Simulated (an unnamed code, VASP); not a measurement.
## One calculation of SiPb, two programs

INCAR

```
SYSTEM = SiPb
ALGO     = Normal         ! electronic algorithm
EDIFF    = 1E-7           ! SCF threshold, eV
EDIFFG   = -0.005         ! ionic threshold
ENCUT    = 600            ! plane-wave cutoff, eV
GGA      = PS             ! functional
IBRION   = 2              ! ionic algorithm
ISIF     = 3              ! what is computed and relaxed
ISMEAR   = -1             ! smearing method
LASPH    = .TRUE.         ! aspherical terms in the spheres
LCHARG   = .FALSE.        ! write CHGCAR
LREAL    = .FALSE.        ! projectors in reciprocal space
LWAVE    = .FALSE.        ! write WAVECAR
NELM     = 80             ! most SCF steps
NSW      = 60             ! ionic steps
PREC     = Accurate       ! precision mode
SIGMA    = 0.08           ! smearing width, eV
```

KPOINTS

```
k-points
0
G
  11 11 11
  0 0 0
```

POSCAR

```
SiPb
1.0
    3.3105586784      0.0000000000      0.0000000000
    0.0000000000      3.3105586784      0.0000000000
    0.0000000000      0.0000000000      3.3105586784
Pb Si
1 1
Direct
    0.0000000000      0.0000000000      0.0000000000
    0.5000000000      0.5000000000      0.5000000000
```

Input for the unnamed code:

```yaml
crystal:
  lattice:
    - [3.3105586784, 0.0, 0.0]
    - [0.0, 3.3105586784, 0.0]
    - [0.0, 0.0, 3.3105586784]
  atoms:
    - { symbol: Pb, position: [0.0, 0.0, 0.0] }
    - { symbol: Si, position: [0.5, 0.5, 0.5] }
kpoints:
  mp_grid: { grid: [11, 11, 11] }
scf:
  occupations: { method: fermi_dirac, width: 0.08 }
hamiltonian:
  xc: pbesol
  pseudopotentials: { kind: paw }
output:
  forces: true
  stress: true
relax:
  f_tol: 0.005
  max_steps: 40
  cell: {}
```

Alike in both runs: task relaxation of cell and atoms; functional PBEsol; k mesh 11 × 11 × 11; occupations fermi-dirac, width 0.08 eV; no spin polarisation.

|  | VASP | unnamed code |
| --- | --- | --- |
| version | VASP 6.6.1 | unnamed code |
| potentials or method | VASP PAW PBE potentials, release 64 (Pb_d, Si) | PAW with the unnamed code's default frozen-core files, scalar-relativistic |
| plane-wave cutoff (eV) | 600 | 420 |
| valence electrons in the cell | 18 | 18 |

```tsv
	VASP	unnamed code	unnamed code less VASP
relaxed volume (Å³/atom)	22.93	22.94	+0.008
relaxed cell length with the largest relative difference (Å)	3.580	3.580	+0.0004
energy change over the relaxation (meV/atom)	-298	-298	+0.2
```

Caveats: the volume moved by over 15 % (VASP); the PAW data sets were made with another functional, which shifts forces and pressure a little (VASP). The runs have no spin-orbit coupling, so splittings on Pb are missing.

Run times:

- unnamed code: 15 s of wall time on 1 thread of an Arm Neoverse V1, started by `dft run input.yaml --threads 1 --pin off --max-ram 2048MiB --backend cpu --events-out ev --progress --plain --runs-dir out`.

Each time is that of a single run on a host shared with other jobs, which can slow it. The unnamed code's time covers its whole relaxation, of 8 steps. The unnamed code was a development build. These times show the scale of the cost.
